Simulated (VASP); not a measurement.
# Rb3TeBr (antiperovskite type (invented)) (P4/mmm) in VASP: single point with PBE

Aim: the single point of Rb3TeBr (antiperovskite type (invented)) with PBE.

Program: VASP 6.6.1. These are calculated values, not measurements. Logs are shortened: lines on timing, memory, paths and dates and some standing lists are left out, and cuts for length are marked.

## (1) The cell of the first run

The structure is tetragonal, space group P4/mmm (No. 123). Conventional cell: a = 6.912 Å, b = 6.912 Å, c = 6.947 Å, α = 90.00°, β = 90.00°, γ = 90.00°. Te (site symmetry 4/mmm) has 6 Rb at 3.46 to 3.47 Å within 4.5 Å. Within 4.6 Å of Rb (site symmetry 4/mmm) lie 2 Te at 3.47 Å. Within 4.5 Å of Rb (site symmetry mmm) lie 2 Te at 3.46 Å.

## (2) Single point, PBE (strain zz of +0.005)

Input file INCAR:

```
ALGO = Normal
EDIFF = 1E-6
ENCUT = 520
GGA = PE
ISIF = 2
ISMEAR = 0
LASPH = T
LCHARG = F
LREAL = F
LWAVE = F
NBANDS = 28
NELM = 80
PREC = Accurate
SIGMA = 0.01
```

Input file KPOINTS:

```
k-points
0
Gamma
  4 4 4
```

Input file POSCAR:

```
Rb3TeBr
1.0
    6.9120700830      0.0000000000      0.0000000000
    0.0000000000      6.9120700830      0.0000000000
    0.0000000000      0.0000000000      6.9466304334
Br Te Rb
1 1 3
Direct
    0.0000000000      0.0000000000      0.0000000000
    0.5000000000      0.5000000000      0.5000000000
    0.5000000000      0.5000000000      0.0000000000
    0.5000000000      0.0000000000      0.5000000000
    0.0000000000      0.5000000000      0.5000000000
```

Potentials or basis: VASP PAW PBE potentials, release 64 (Br, Te, Rb_sv).

The run is started by

```sh
> cat potpaw_PBE.64/Br/POTCAR potpaw_PBE.64/Te/POTCAR potpaw_PBE.64/Rb_sv/POTCAR > POTCAR
> mpirun -np 1 vasp_std > vasp.out
```

OUTCAR:

```text
EDIFF = 1E-6
   ENCUT = 520
   GGA = PE
   ISIF = 2
   ISMEAR = 0
   LASPH = T
   LREAL = F
   NELM = 80
   PREC = Accurate

 ion  position               nearest neighbor table
   1  0.000  0.000  0.000-
   2  0.500  0.500  0.500-   4 3.46   5 3.46   4 3.46   5 3.46   3 3.47   3 3.47
   3  0.500  0.500  0.000-   2 3.47   2 3.47   5 4.90   4 4.90   4 4.90   5 4.90   4 4.90   4 4.90
                             5 4.90   5 4.90
   4  0.500  0.000  0.500-   2 3.46   2 3.46   5 4.89   5 4.89   5 4.89   5 4.89   3 4.90   3 4.90
                             3 4.90   3 4.90
   5  0.000  0.500  0.500-   2 3.46   2 3.46   4 4.89   4 4.89   4 4.89   4 4.89   3 4.90   3 4.90
                             3 4.90   3 4.90

  LATTYP: Found a simple tetragonal cell.
 ALAT       =     6.9120700830
 C/A-ratio  =     1.0050000000

  Lattice vectors:

 A1 = (   6.9120700830,   0.0000000000,   0.0000000000)
 A2 = (   0.0000000000,   6.9120700830,   0.0000000000)
 A3 = (   0.0000000000,   0.0000000000,   6.9466304334)

Analysis of symmetry for initial positions (statically):
=====================================================================
 Subroutine PRICEL returns:
 Original cell was already a primitive cell.

 Routine SETGRP: Setting up the symmetry group for a
 simple tetragonal supercell.

 Subroutine GETGRP returns: Found 16 space group operations
 (whereof 16 operations were pure point group operations)
 out of a pool of 16 trial point group operations.

The static configuration has the point symmetry D_4h.

Analysis of symmetry for dynamics (positions and initial velocities):
=====================================================================
 Subroutine PRICEL returns:
 Original cell was already a primitive cell.

 Routine SETGRP: Setting up the symmetry group for a
 simple tetragonal supercell.

 Subroutine GETGRP returns: Found 16 space group operations
 (whereof 16 operations were pure point group operations)
 out of a pool of 16 trial point group operations.

The dynamic configuration has the point symmetry D_4h.

 Subroutine INISYM returns: Found 16 space group operations
 (whereof 16 operations are pure point group operations),
 and found     1 'primitive' translations

----------------------------------------------------------------------------------------

                                     Primitive cell

  volume of cell :     331.8872

  direct lattice vectors                    reciprocal lattice vectors
     6.912070083  0.000000000  0.000000000     0.144674459  0.000000000  0.000000000
     0.000000000  6.912070083  0.000000000     0.000000000  0.144674459  0.000000000
     0.000000000  0.000000000  6.946630433     0.000000000  0.000000000  0.143954686

  length of vectors
     6.912070083  6.912070083  6.946630433     0.144674459  0.144674459  0.143954686

  position of ions in fractional coordinates (direct lattice)
     0.000000000  0.000000000  0.000000000
     0.500000000  0.500000000  0.500000000
     0.500000000  0.500000000  0.000000000
     0.500000000  0.000000000  0.500000000
     0.000000000  0.500000000  0.500000000

  ion indices of the primitive-cell ions
   primitive index   ion index
                 1           1
                 2           2
                 3           3
                 4           4
                 5           5

----------------------------------------------------------------------------------------

 KPOINTS: k-points

Automatic generation of k-mesh.
 Grid dimensions read from file:
 generate k-points for:    4    4    4

 Generating k-lattice:

  Cartesian coordinates                     Fractional coordinates (reciprocal lattice)
     0.036168615  0.000000000  0.000000000     0.250000000  0.000000000  0.000000000
     0.000000000  0.036168615  0.000000000     0.000000000  0.250000000  0.000000000
     0.000000000  0.000000000  0.035988671     0.000000000  0.000000000  0.250000000

  Length of vectors
     0.036168615  0.036168615  0.035988671

  Shift w.r.t. Gamma in fractional coordinates (k-lattice)
     0.000000000  0.000000000  0.000000000

 Subroutine IBZKPT returns following result:
 ===========================================

 Found     18 irreducible k-points:

 Following reciprocal coordinates:
            Coordinates               Weight
  0.000000  0.000000  0.000000      1.000000
  0.250000  0.000000  0.000000      4.000000
  0.500000  0.000000  0.000000      2.000000
  0.250000  0.250000  0.000000      4.000000
  0.500000  0.250000  0.000000      4.000000
  0.500000  0.500000  0.000000      1.000000
[... 10 lines left out ...]
  0.500000  0.250000  0.500000      4.000000
  0.500000  0.500000  0.500000      1.000000
   k-points           NKPTS =     18   k-points in BZ     NKDIM =     18   number of bands    NBANDS=     28
   number of dos      NEDOS =    301   number of ions     NIONS =      5
   total plane-waves  NPLWV = 157464
   dimension x,y,z NGX =    54 NGY =   54 NGZ =   54
   dimension x,y,z NGXF=   108 NGYF=  108 NGZF=  108
   ions per type =               1   1   3
   NGX,Y,Z   is equivalent  to a cutoff of  12.99, 12.99, 12.92 a.u.
   NGXF,Y,Z  is equivalent  to a cutoff of  25.98, 25.98, 25.85 a.u.
 SYSTEM =  unknown system
   PREC   = accura    normal or accurate (medium, high low for compatibility)
   ISTART =      0    job   : 0-new  1-cont  2-samecut
   ICHARG =      2    charge: 1-file 2-atom 10-const
   ISPIN  =      1    spin polarized calculation?
   LNONCOLLINEAR =      F non collinear calculations
   LSORBIT =      F    spin-orbit coupling
   LASPH  =      T    aspherical Exc in radial PAW
   ENCUT  =  520.0 eV  38.22 Ry    6.18 a.u.  12.85 12.85 12.92*2*pi/ulx,y,z
   NELM   =     80;   NELMIN=  2; NELMDL= -5     # of ELM steps
   EDIFF  = 0.1E-05   stopping-criterion for ELM
   LREAL  =      F    real-space projection
   EDIFFG = 0.1E-04   stopping-criterion for IOM
   NSW    =      0    number of steps for IOM
   IBRION =     -1    ionic relax: 0-MD 1-quasi-New 2-CG
   NFREE  =      0    steps in history (QN), initial steepest desc. (CG)
   ISIF   =      2    stress and relaxation
   ISYM   =      2    0-nonsym 1-usesym 2-fastsym
   POTIM  = 0.5000    time-step for ionic-motion
   TEBEG  =    0.0;   TEEND  =   0.0 temperature during run
   PSTRESS=    0.0 pullay stress
   NELECT =      40.0000    total number of electrons
   NUPDOWN=      -1.0000    fix difference up-down
   EMIN   =  10.00;   EMAX   =-10.00  energy-range for DOS
   EFERMI =   0.00;   METHOD = LEGACY
   ISMEAR =     0;   SIGMA  =   0.01  broadening in eV -4-tet -1-fermi 0-gaus
   EFERMI_NEDOS =   21; number of points for ismear=-14 and -15
   IALGO  =     38    algorithm
   IMIX   =      4    mixing-type and parameters
     AMIX     =   0.40;   BMIX     =  1.00
     AMIX_MAG =   1.60;   BMIX_MAG =  1.00
  volume/ion in A,a.u.               =      66.38       447.94
  Fermi-wavevector in a.u.,A,eV,Ry     =   0.808658  1.528141  8.897219  0.653927
  Thomas-Fermi vector in A             =   1.917504
   LORBIT       =      0    0 simple, 1 ext, 2 COOP (PROOUT), +10 PAW based schemes
   GGA     = PE    functional components
   LHFCALC =     F    Hartree Fock is set to
   AEXX    =    0.0000 exact exchange contribution
   IVDW    =     0    specifies the selected vdW correction
   LEPSILON=     F    determine dielectric tensor
   LRPA    =     F    only Hartree local field effects (RPA)
 non-spin polarized calculation
 Gauss-broadening in eV      SIGMA  =   0.01
  energy-cutoff  :      520.00
  volume of cell :      331.89
 maximum number of plane-waves:      9008
 NGX is ok and might be reduce to    54
   NGX = 25   NGY = 25   NGZ = 25

 number of electron      40.0000001 magnetization

 Free energy of the ion-electron system (eV)
  ---------------------------------------------------
  ext. energy  EPLUGINS =         0.00000000
  ---------------------------------------------------
  free energy    TOTEN  =       -12.93782094 eV

  energy without entropy =      -12.93782094  energy(sigma->0) =      -12.93782094

 E-fermi :  -0.9330     XC(G=0):  -5.6399

 val. band max:       -0.9939779920   @ k =   0.0000   0.0000   0.0000
 cond. band min:       0.5720268228   @ k =   0.0000   0.0000   0.0000
 fundamental gap:      1.5660048148
 Fermi energy:        -0.9329931556

 k-point     1 :       0.0000    0.0000    0.0000
  band No.  band energies     occupation
      1     -27.9655      2.00000
      2     -27.9477      2.00000
      3     -27.9436      2.00000
      4     -13.9360      2.00000
      5     -12.1397      2.00000
      6     -12.1397      2.00000
[... 20 lines left out ...]
     27       4.9499      0.00000
     28       4.9675      0.00000

 k-point     2 :       0.2500    0.0000    0.0000
  band No.  band energies     occupation
      1     -27.9653      2.00000
      2     -27.9472      2.00000
      3     -27.9443      2.00000
      4     -13.9361      2.00000
      5     -12.1357      2.00000
      6     -12.1355      2.00000
[... 20 lines left out ...]
     27       4.2289      0.00000
     28       4.7940      0.00000

 k-point     3 :       0.5000    0.0000    0.0000
  band No.  band energies     occupation
      1     -27.9651      2.00000
      2     -27.9459      2.00000
      3     -27.9457      2.00000
      4     -13.9362      2.00000
      5     -12.1314      2.00000
      6     -12.1275      2.00000
[... 20 lines left out ...]
     27       3.8847      0.00000
     28       4.1883      0.00000

 k-point     4 :       0.2500    0.2500    0.0000
  band No.  band energies     occupation
      1     -27.9652      2.00000
      2     -27.9468      2.00000
      3     -27.9448      2.00000
      4     -13.9361      2.00000
      5     -12.1434      2.00000
      6     -12.1294      2.00000
[... 20 lines left out ...]
     27       3.9168      0.00000
     28       4.4973      0.00000

 k-point     5 :       0.5000    0.2500    0.0000
  band No.  band energies     occupation
      1     -27.9650      2.00000
      2     -27.9459      2.00000
      3     -27.9458      2.00000
      4     -13.9360      2.00000
      5     -12.1423      2.00000
      6     -12.1347      2.00000
[... 20 lines left out ...]
     27       3.7458      0.00000
     28       4.2307      0.00000

 k-point     6 :       0.5000    0.5000    0.0000
  band No.  band energies     occupation
      1     -27.9649      2.00000
      2     -27.9459      2.00000
      3     -27.9459      2.00000
      4     -13.9359      2.00000
      5     -12.1803      2.00000
      6     -12.1437      2.00000
[... 277 lines left out ...]
      5     -12.1814      2.00000
      6     -12.1509      2.00000
[... 20 lines left out ...]
     27       4.2585      0.00000
     28       4.3208      0.00000

 k-point    16 :       0.2500    0.2500    0.5000
  band No.  band energies     occupation
      1     -27.9649      2.00000
      2     -27.9471      2.00000
      3     -27.9448      2.00000
      4     -13.9358      2.00000
      5     -12.1975      2.00000
      6     -12.1427      2.00000
[... 20 lines left out ...]
     27       4.0271      0.00000
     28       4.0456      0.00000

 k-point    17 :       0.5000    0.2500    0.5000
  band No.  band energies     occupation
      1     -27.9649      2.00000
      2     -27.9459      2.00000
      3     -27.9459      2.00000
      4     -13.9356      2.00000
      5     -12.2438      2.00000
      6     -12.1514      2.00000
[... 20 lines left out ...]
     27       3.7538      0.00000
     28       4.3851      0.00000

 k-point    18 :       0.5000    0.5000    0.5000
  band No.  band energies     occupation
      1     -27.9649      2.00000
      2     -27.9459      2.00000
      3     -27.9459      2.00000
      4     -13.9352      2.00000
      5     -12.2927      2.00000
      6     -12.1519      2.00000
[... 20 lines left out ...]
     27       3.2261      0.00000
     28       4.6129      0.00000

------------------------ aborting loop because EDIFF is reached ----------------------------------------

  FORCE on cell =-STRESS in cart. coord.  units (eV):
  Direction    XX          YY          ZZ          XY          YZ          ZX
  --------------------------------------------------------------------------------------
  -------------------------------------------------------------------------------------
  Total        0.0316254      0.0316254     -0.1701309      0.0000000      0.0000000      0.0000000
  in kB        0.1526710      0.1526710     -0.8213029      0.0000000      0.0000000      0.0000000
  external PRESSURE =      -0.1719870 kB  Pullay stress =       0.0000000 kB

 VOLUME and BASIS-vectors are now :
 -----------------------------------------------------------------------------
  energy-cutoff  :      520.00
  volume of cell :      331.89
      direct lattice vectors                 reciprocal lattice vectors
     6.912070083  0.000000000  0.000000000     0.144674459  0.000000000  0.000000000
     0.000000000  6.912070083  0.000000000     0.000000000  0.144674459  0.000000000
     0.000000000  0.000000000  6.946630433     0.000000000  0.000000000  0.143954686

 POSITION                                       TOTAL-FORCE (eV/Angst)
 -----------------------------------------------------------------------------------
      0.00000      0.00000      0.00000         0.000000      0.000000      0.000000
      3.45604      3.45604      3.47332         0.000000      0.000000      0.000000
      3.45604      3.45604      0.00000         0.000000      0.000000      0.000000
      3.45604      0.00000      3.47332         0.000000      0.000000      0.000000
      0.00000      3.45604      3.47332         0.000000      0.000000      0.000000
 -----------------------------------------------------------------------------------
    total drift:                                0.000000      0.000000      0.000000

  FREE ENERGIE OF THE ION-ELECTRON SYSTEM (eV)
  ---------------------------------------------------
  free  energy   TOTEN  =       -12.9378209429 eV

  energy  without entropy=      -12.9378209429  energy(sigma->0) =      -12.93782094
```

It took 3 min on 1 thread of Intel Xeon Platinum 8259CL at 2.50GHz (Skylake/Cascade Lake), shared host; peak memory 0.5 GiB.

What came out:

| Item | Value |
| --- | --- |
| Free energy | -12.9378 eV |
| Pressure | 0.0 GPa |
| Band gap on the k mesh | 1.57 eV |

Caveat: the cell differs from its parent crystal (strain zz of +0.005); spin-orbit coupling is left out, which moves the levels of the heavy elements. A k mesh can miss the band edges.
